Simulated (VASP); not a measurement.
# BiO6 (Pm-3m) in VASP: further runs

Runs on BiO6. Level: PBE. Tasks: single point, relaxation of cell and atoms.

Everything below comes from runs of VASP 6.6.1. Logs are shortened: lines on timing, memory, paths and dates and some standing lists are left out, and cuts for length are marked.

### Step 1. The cell of the first run

It takes space group Pm-3m (No. 221, cubic). Conventional cell: a = 4.903 Å, b = 4.903 Å, c = 4.903 Å, α = 90.00°, β = 90.00°, γ = 90.00°. Bi (site symmetry m-3m) is surrounded by 24 O at 3.52 Å. O (site symmetry 4mm) has 1 O at 1.25 Å as nearest neighbours.

The cell was built by a generator and needn't be a form met in nature.

### Step 2. Single point, PBE (species swapped into the PrB6 type (Pm-3m, No. 221))

Input file INCAR:

```
PREC = Accurate
ENCUT = 520
EDIFF = 1E-7
ISMEAR = 0
SIGMA = 0.1
LREAL = F
LASPH = T
NELM = 100
ALGO = Fast
ISIF = 2
LWAVE = F
LCHARG = F
GGA = PE
NBANDS = 34
```

Input file KPOINTS:

```
Automatic mesh
0
Gamma
  8 8 8
```

Input file POSCAR:

```
BiO6
1.0
    4.9028847547      0.0000000000      0.0000000000
    0.0000000000      4.9028847547      0.0000000000
    0.0000000000      0.0000000000      4.9028847547
Bi O
1 6
Direct
    0.0000000000      0.0000000000      0.0000000000
    0.5000000000      0.5000000000      0.1275190920
    0.5000000000      0.5000000000      0.8724809080
    0.1275190920      0.5000000000      0.5000000000
    0.8724809080      0.5000000000      0.5000000000
    0.5000000000      0.1275190920      0.5000000000
    0.5000000000      0.8724809080      0.5000000000
```

Potentials or basis: VASP PAW PBE potentials, release 64 (Bi_d, O).

Started as:

```bash
$ cat potpaw_PBE.64/Bi_d/POTCAR potpaw_PBE.64/O/POTCAR > POTCAR
$ mpirun -np 1 vasp_std > vasp.out
```

OUTCAR:

```text
PREC = Accurate
   ENCUT = 520
   EDIFF = 1E-7
   ISMEAR = 0
   LREAL = F
   LASPH = T
   NELM = 100
   ISIF = 2
   GGA = PE

 ion  position               nearest neighbor table
   1  0.000  0.000  0.000-
   2  0.500  0.500  0.128-   3 1.25
   3  0.500  0.500  0.872-   2 1.25
   4  0.128  0.500  0.500-   5 1.25
   5  0.872  0.500  0.500-   4 1.25
   6  0.500  0.128  0.500-   7 1.25
   7  0.500  0.872  0.500-   6 1.25

  LATTYP: Found a simple cubic cell.
 ALAT       =     4.9028847547

  Lattice vectors:

 A1 = (   4.9028847547,   0.0000000000,   0.0000000000)
 A2 = (   0.0000000000,   4.9028847547,   0.0000000000)
 A3 = (   0.0000000000,   0.0000000000,   4.9028847547)

Analysis of symmetry for initial positions (statically):
=====================================================================
 Subroutine PRICEL returns:
 Original cell was already a primitive cell.

 Routine SETGRP: Setting up the symmetry group for a
 simple cubic supercell.

 Subroutine GETGRP returns: Found 48 space group operations
 (whereof 48 operations were pure point group operations)
 out of a pool of 48 trial point group operations.

The static configuration has the point symmetry O_h .

Analysis of symmetry for dynamics (positions and initial velocities):
=====================================================================
 Subroutine PRICEL returns:
 Original cell was already a primitive cell.

 Routine SETGRP: Setting up the symmetry group for a
 simple cubic supercell.

 Subroutine GETGRP returns: Found 48 space group operations
 (whereof 48 operations were pure point group operations)
 out of a pool of 48 trial point group operations.

The dynamic configuration has the point symmetry O_h .

 Subroutine INISYM returns: Found 48 space group operations
 (whereof 48 operations are pure point group operations),
 and found     1 'primitive' translations

----------------------------------------------------------------------------------------

                                     Primitive cell

  volume of cell :     117.8569

  direct lattice vectors                    reciprocal lattice vectors
     4.902884755  0.000000000  0.000000000     0.203961555  0.000000000  0.000000000
     0.000000000  4.902884755  0.000000000     0.000000000  0.203961555  0.000000000
     0.000000000  0.000000000  4.902884755     0.000000000  0.000000000  0.203961555

  length of vectors
     4.902884755  4.902884755  4.902884755     0.203961555  0.203961555  0.203961555

  position of ions in fractional coordinates (direct lattice)
     0.000000000  0.000000000  0.000000000
     0.500000000  0.500000000  0.127519092
     0.500000000  0.500000000  0.872480908
     0.127519092  0.500000000  0.500000000
     0.872480908  0.500000000  0.500000000
     0.500000000  0.127519092  0.500000000
     0.500000000  0.872480908  0.500000000

  ion indices of the primitive-cell ions
   primitive index   ion index
                 1           1
                 2           2
                 3           3
                 4           4
                 5           5
                 6           6
                 7           7

----------------------------------------------------------------------------------------

 KPOINTS: Automatic mesh

Automatic generation of k-mesh.
 Grid dimensions read from file:
 generate k-points for:    8    8    8

 Generating k-lattice:

  Cartesian coordinates                     Fractional coordinates (reciprocal lattice)
     0.025495194  0.000000000  0.000000000     0.125000000  0.000000000  0.000000000
     0.000000000  0.025495194  0.000000000     0.000000000  0.125000000  0.000000000
     0.000000000  0.000000000  0.025495194     0.000000000  0.000000000  0.125000000

  Length of vectors
     0.025495194  0.025495194  0.025495194

  Shift w.r.t. Gamma in fractional coordinates (k-lattice)
     0.000000000  0.000000000  0.000000000

 Subroutine IBZKPT returns following result:
 ===========================================

 Found     35 irreducible k-points:

 Following reciprocal coordinates:
            Coordinates               Weight
  0.000000  0.000000  0.000000      1.000000
  0.125000  0.000000  0.000000      6.000000
  0.250000  0.000000  0.000000      6.000000
  0.375000  0.000000  0.000000      6.000000
  0.500000  0.000000  0.000000      3.000000
  0.125000  0.125000  0.000000     12.000000
[... 16 lines left out ...]
  0.375000  0.375000  0.125000     24.000000
  0.500000  0.375000  0.125000     24.000000
 [... further k-points ...]
   k-points           NKPTS =     35   k-points in BZ     NKDIM =     35   number of bands    NBANDS=     34
   number of dos      NEDOS =    301   number of ions     NIONS =      7
   total plane-waves  NPLWV =  46656
   dimension x,y,z NGX =    36 NGY =   36 NGZ =   36
   dimension x,y,z NGXF=    72 NGYF=   72 NGZF=   72
   ions per type =               1   6
   NGX,Y,Z   is equivalent  to a cutoff of  12.21, 12.21, 12.21 a.u.
[... 25 lines left out ...]
   EFERMI =   0.00;   METHOD = LEGACY
   ISMEAR =     0;   SIGMA  =   0.10  broadening in eV -4-tet -1-fermi 0-gaus
   EFERMI_NEDOS =   21; number of points for ismear=-14 and -15
   IALGO  =     68    algorithm
   IMIX   =      4    mixing-type and parameters
     AMIX     =   0.40;   BMIX     =  1.00
     AMIX_MAG =   1.60;   BMIX_MAG =  1.00
  volume/ion in A,a.u.               =      16.84       113.62
  Fermi-wavevector in a.u.,A,eV,Ry     =   1.238264  2.339979 20.861778  1.533297
  Thomas-Fermi vector in A             =   2.372797
   LORBIT       =      0    0 simple, 1 ext, 2 COOP (PROOUT), +10 PAW based schemes
   GGA     = PE    functional components
   LHFCALC =     F    Hartree Fock is set to
   AEXX    =    0.0000 exact exchange contribution
   IVDW    =     0    specifies the selected vdW correction
   LEPSILON=     F    determine dielectric tensor
   LRPA    =     F    only Hartree local field effects (RPA)
 non-spin polarized calculation
 RMM-DIIS sequential band-by-band and
 Gauss-broadening in eV      SIGMA  =   0.10
  energy-cutoff  :      520.00
  volume of cell :      117.86
 maximum number of plane-waves:      3196
   NGX = 19   NGY = 19   NGZ = 19

 number of electron      50.9999962 magnetization

 Free energy of the ion-electron system (eV)
  ---------------------------------------------------
  ext. energy  EPLUGINS =         0.00000000
  ---------------------------------------------------
  free energy    TOTEN  =       -29.11013774 eV

  energy without entropy =      -29.04720217  energy(sigma->0) =      -29.07866995

 E-fermi :   1.8579     XC(G=0):  -8.8432

 val. band max:        1.8519313038   @ k =   0.5000   0.2500   0.0000
 cond. band min:       1.8582311965   @ k =   0.3750   0.2500   0.1250
 fundamental gap:      0.0062998927
 Fermi energy:         1.8578941876

 k-point     1 :       0.0000    0.0000    0.0000
  band No.  band energies     occupation
      1     -24.0760      2.00000
      2     -23.8324      2.00000
      3     -23.8324      2.00000
      4     -21.6468      2.00000
      5     -21.6468      2.00000
      6     -21.6398      2.00000
[... 26 lines left out ...]
     33       7.9784      0.00000
     34      10.9845      0.00000

 k-point     2 :       0.1250    0.0000    0.0000
  band No.  band energies     occupation
      1     -24.0677      2.00000
      2     -23.8403      2.00000
      3     -23.8320      2.00000
      4     -21.6469      2.00000
      5     -21.6464      2.00000
      6     -21.6399      2.00000
[... 26 lines left out ...]
     33       8.4606      0.00000
     34      10.9437      0.00000

 k-point     3 :       0.2500    0.0000    0.0000
  band No.  band energies     occupation
      1     -24.0449      2.00000
      2     -23.8630      2.00000
      3     -23.8317      2.00000
      4     -21.6473      2.00000
      5     -21.6457      2.00000
      6     -21.6402      2.00000
[... 26 lines left out ...]
     33       9.7473      0.00000
     34      10.8840      0.00000
[... 704 lines left out ...]
 k-point    23 :       0.3750    0.3750    0.1250
  band No.  band energies     occupation
      1     -23.9598      2.00000
      2     -23.8991      2.00000
      3     -23.8772      2.00000
      4     -21.6463      2.00000
      5     -21.6445      2.00000
      6     -21.6402      2.00000
[... 26 lines left out ...]
     33      10.1258      0.00000
     34      11.5082      0.00000

 k-point    24 :       0.5000    0.3750    0.1250
  band No.  band energies     occupation
      1     -23.9417      2.00000
      2     -23.9106      2.00000
      3     -23.8834      2.00000
      4     -21.6462      2.00000
      5     -21.6443      2.00000
      6     -21.6403      2.00000
[... 26 lines left out ...]
     33       9.9352      0.00000
     34      11.5039      0.00000

 [... further k-points ...]
[... 5 lines left out ...]
  --------------------------------------------------------------------------------------
  -------------------------------------------------------------------------------------
  Total        0.9249441      0.9249441      0.9249441     -0.0000000      0.0000000     -0.0000000
  in kB       12.5739292     12.5739292     12.5739292     -0.0000000      0.0000000     -0.0000000
  external PRESSURE =      12.5739292 kB  Pullay stress =       0.0000000 kB

 VOLUME and BASIS-vectors are now :
 -----------------------------------------------------------------------------
  energy-cutoff  :      520.00
  volume of cell :      117.86
      direct lattice vectors                 reciprocal lattice vectors
     4.902884755  0.000000000  0.000000000     0.203961555  0.000000000  0.000000000
     0.000000000  4.902884755  0.000000000     0.000000000  0.203961555  0.000000000
     0.000000000  0.000000000  4.902884755     0.000000000  0.000000000  0.203961555

 POSITION                                       TOTAL-FORCE (eV/Angst)
 -----------------------------------------------------------------------------------
      0.00000      0.00000      0.00000         0.000000      0.000000      0.000000
      2.45144      2.45144      0.62521        -0.000000     -0.000000      0.870971
      2.45144      2.45144      4.27767         0.000000      0.000000     -0.870971
      0.62521      2.45144      2.45144         0.870971      0.000000      0.000000
      4.27767      2.45144      2.45144        -0.870971     -0.000000      0.000000
      2.45144      0.62521      2.45144         0.000000      0.870971      0.000000
      2.45144      4.27767      2.45144        -0.000000     -0.870971      0.000000
 -----------------------------------------------------------------------------------
    total drift:                                0.000000     -0.000000      0.000000

  FREE ENERGIE OF THE ION-ELECTRON SYSTEM (eV)
  ---------------------------------------------------
  free  energy   TOTEN  =       -29.1101377392 eV

  energy  without entropy=      -29.0472021705  energy(sigma->0) =      -29.07866995
```

Run time: 2.6 min. Hardware: 1 thread of AMD EPYC 7R13 (Zen 3), shared host; peak memory 0.24 GiB.

What came out:

```
Free energy            : -29.1101 eV
Pressure               : 1.3 GPa
Largest force          : 0.871 eV/Å
Band gap on the k mesh : none (metal or under the smearing width)
```

Forces in eV/Å, atoms in the order of the input:
```
Bi   0.000  0.000  0.000
O    0.000  0.000  0.871
O    0.000  0.000 -0.871
O    0.871  0.000  0.000
O   -0.871  0.000  0.000
O    0.000  0.871  0.000
O    0.000 -0.871  0.000
```

Caveat: the standard files for N, O and F lose accuracy on very short bonds; spin-orbit coupling is left out, which moves the levels of the heavy elements; an odd number of electrons without spin polarisation forces a metal; a magnetic or distorted state may lie lower.

### Step 3. Relaxation of cell and atoms, PBE (species swapped into the PrB6 type (Pm-3m, No. 221))

Input file INCAR:

```
SYSTEM = BiO6
ALGO = Fast
EDIFF = 1E-6
EDIFFG = -0.01
ENCUT = 600
GGA = PE
IBRION = 2
ISIF = 3
ISMEAR = 0
LASPH = .True.
LCHARG = .False.
LREAL = .False.
LWAVE = .False.
NELM = 80
NSW = 100
PREC = Accurate
SIGMA = 0.1
```

Input file KPOINTS:

```
k-points
0
Gamma
  8 8 8
  0 0 0
```

Input file POSCAR:

```
BiO6
1.0
    4.8911977626      0.0000000000      0.0000000000
    0.0000000000      4.8911977626      0.0000000000
    0.0000000000      0.0000000000      4.8911977626
Bi O
1 6
Direct
    0.0000000000      0.0000000000      0.0000000000
    0.5000000000      0.5000000000      0.1279015497
    0.5000000000      0.5000000000      0.8720984503
    0.1279015497      0.5000000000      0.5000000000
    0.8720984503      0.5000000000      0.5000000000
    0.5000000000      0.1279015497      0.5000000000
    0.5000000000      0.8720984503      0.5000000000
```

Potentials or basis: VASP PAW PBE potentials, release 64 (Bi_d, O).

Started as:

```bash
$ cat potpaw_PBE.64/Bi_d/POTCAR potpaw_PBE.64/O/POTCAR > POTCAR
$ mpirun -np 1 vasp_std > vasp.out
```

Run time: 18 min. Hardware: 1 thread of AMD EPYC 7R13 (Zen 3), shared host; peak memory 0.3 GiB.

It converged, with:

| Item | Value |
| --- | --- |
| Free energy | -29.1473 eV |
| Relaxed volume | 16.54 Å³/atom |
| Relaxed cell | a = 4.874 Å, b = 4.874 Å, c = 4.874 Å, α = 90.00°, β = 90.00°, γ = 90.00° |
| Space group after relaxing (to 0.05 Å) | Pm-3m (No. 221) |
| Energy gained by relaxing | 2.8 meV/atom |
| Ionic steps | 13 |
| Pressure after relaxing | 0.0 GPa |
| Largest force after relaxing | 0.003 eV/Å |
| Band gap on the k mesh | none (metal or under the smearing width) |

Forces on the atoms (eV/Å):
```
Bi   0.000  0.000  0.000
O    0.000  0.000 -0.003
O    0.000  0.000  0.003
O   -0.003  0.000  0.000
O    0.003  0.000  0.000
O    0.000 -0.003  0.000
O    0.000  0.003  0.000
```

Step by step:
```
step  energy change (eV)  largest force (eV/Å)  pressure (GPa)  volume (Å³)
   1              0.0000                0.8212            1.27       117.02
   2              0.3177                2.7762           -5.92       119.27
   3             -0.0181                0.0122           -0.31       117.41
   4             -0.0181                0.0125           -0.27       117.40
   5             -0.0181                0.0269           -0.24       117.39
   6             -0.0187                0.0243           -0.17       117.02
   7             -0.0195                0.0142            0.00       115.90
   8             -0.0195                0.0142            0.01       115.76
   9             -0.0194                0.0109            0.08       115.50
  10             -0.0195                0.0119            0.06       115.70
  11             -0.0195                0.0120            0.06       115.73
  12             -0.0192                0.0950           -0.19       115.87
  13             -0.0195                0.0033            0.02       115.75
```

Final structure:
```
CELL_PARAMETERS angstrom
4.87353 0.00000 0.00000
0.00000 4.87353 0.00000
0.00000 0.00000 4.87353
ATOMIC_POSITIONS crystal
Bi 0.00000 0.00000 0.00000
O 0.50000 0.50000 0.12999
O 0.50000 0.50000 0.87001
O 0.12999 0.50000 0.50000
O 0.87001 0.50000 0.50000
O 0.50000 0.12999 0.50000
O 0.50000 0.87001 0.50000
```

Levels at points of the mesh, in eV from the Fermi level:
```tsv
k point	band 21	band 22	band 23	band 24	band 25	band 26	band 27	band 28	band 29	band 30
(0.00, 0.00, 0.00)	-5.83	-1.25	-1.25	-1.25	0.68	0.68	0.68	0.88	0.88	0.88
(0.50, 0.00, 0.00)	-5.68	-1.24	-0.73	-0.25	-0.25	-0.20	-0.20	0.70	0.70	0.88
(0.50, 0.50, 0.00)	-5.64	-0.53	-0.53	-0.53	-0.11	-0.11	0.14	0.20	0.20	0.31
(0.50, 0.50, 0.50)	-5.64	-0.35	-0.35	-0.35	0.12	0.12	0.12	0.15	0.15	0.15
```

Caveat: the standard files for N, O and F lose accuracy on very short bonds; spin-orbit coupling is left out, which moves the levels of the heavy elements; an odd number of electrons without spin polarisation forces a metal; a magnetic or distorted state may lie lower.

### Step 4. Single point, PBE (species swapped into the PrB6 type (Pm-3m, No. 221))

Input file INCAR:

```
PREC = Accurate
ENCUT = 520
EDIFF = 1E-6
ISMEAR = 0
SIGMA = 0.1
LREAL = F
LASPH = T
NELM = 80
ALGO = Fast
ISIF = 2
LWAVE = F
LCHARG = F
GGA = PE
NBANDS = 34
```

Input file KPOINTS:

```
Automatic mesh
0
Gamma
  4 4 4
```

Input file POSCAR:

```
BiO6
1.0
    4.2830587600      0.0000000000      0.0000000000
    0.0000000000      4.2830587600      0.0000000000
    0.0000000000      0.0000000000      4.2830587600
Bi O
1 6
Direct
    0.0000000000      0.0000000000      0.0000000000
    0.5000000000      0.5000000000      0.2070000000
    0.5000000000      0.5000000000      0.7930000000
    0.2070000000      0.5000000000      0.5000000000
    0.7930000000      0.5000000000      0.5000000000
    0.5000000000      0.2070000000      0.5000000000
    0.5000000000      0.7930000000      0.5000000000
```

Started as:

```bash
$ cat potpaw_PBE.64/Bi_d/POTCAR potpaw_PBE.64/O/POTCAR > POTCAR
$ mpirun -np 1 vasp_std > vasp.out
```

Wall time 25 s (1 thread of AMD EPYC 7R13 (Zen 3), shared host); peak memory 0.15 GiB.

The run converged. Its results:

```yaml
Free_energy: -18.1716 eV
Pressure: 41.6 GPa
Largest_force: 6.691 eV/Å
Band_gap_on_the_k_mesh: none (metal or under the smearing width)
```

Forces on the atoms (eV/Å):
```
Bi   0.000  0.000  0.000
O    0.000  0.000 -6.691
O    0.000  0.000  6.691
O   -6.691  0.000  0.000
O    6.691  0.000  0.000
O    0.000 -6.691  0.000
O    0.000  6.691  0.000
```

Levels at points of the mesh, in eV from the Fermi level:
| k point | band 22 | band 23 | band 24 | band 25 | band 26 | band 27 | band 28 | band 29 |
| --- | --- | --- | --- | --- | --- | --- | --- | --- |
| (0.00, 0.00, 0.00) | -3.67 | -1.92 | -1.92 | -0.20 | -0.20 | -0.20 | 1.52 | 1.52 |
| (0.50, 0.00, 0.00) | -2.41 | -1.92 | -1.78 | -0.95 | 0.19 | 0.19 | 1.30 | 1.30 |
| (0.50, 0.50, 0.00) | -1.57 | -1.46 | -1.46 | -0.78 | 0.42 | 0.42 | 0.52 | 0.57 |
| (0.50, 0.50, 0.50) | -1.62 | -0.78 | -0.78 | -0.78 | -0.56 | -0.56 | -0.56 | 0.07 |

Caveat: the k mesh is coarse (spacing up to 0.37 Å⁻¹), so the values aren't converged; the pressure on the cell as given is tens of GPa; spin-orbit coupling is left out, which moves the levels of the heavy elements; an odd number of electrons without spin polarisation forces a metal; a magnetic or distorted state may lie lower.

### Step 5. Overview

| task | cell | k mesh | cutoff (eV) | mesh quality | gap on the mesh (eV) | pressure (GPa) | largest force (eV/Å) |
| --- | --- | --- | --- | --- | --- | --- | --- |
| single point | species swapped into the PrB6 type (Pm-3m, No. 221) | 8 × 8 × 8 | 520 | not flagged | none | 1.3 | 0.87 |
| relaxation of cell and atoms | relaxed from: species swapped into the PrB6 type (Pm-3m, No. 221) | 8 × 8 × 8 | 600 | not flagged | none | 0.0 | - |
| single point | species swapped into the PrB6 type (Pm-3m, No. 221) | 4 × 4 × 4 | 520 | coarse | none | 41.6 | 6.69 |

Alike in all rows: level PBE; potentials or basis VASP PAW PBE potentials, release 64 (Bi_d, O); no spin polarisation; smearing gaussian 0.1 eV.

Caveats: some runs use coarse meshes; spin-orbit coupling is left out, which moves the levels of the heavy elements; an odd number of electrons without spin polarisation forces a metal; a magnetic or distorted state may lie lower; the standard files for N, O and F lose accuracy on very short bonds (some runs); the pressure on the cell as given is tens of GPa (some runs).

Total energies depend on the potentials used, so only differences within one code and one set of settings carry meaning.
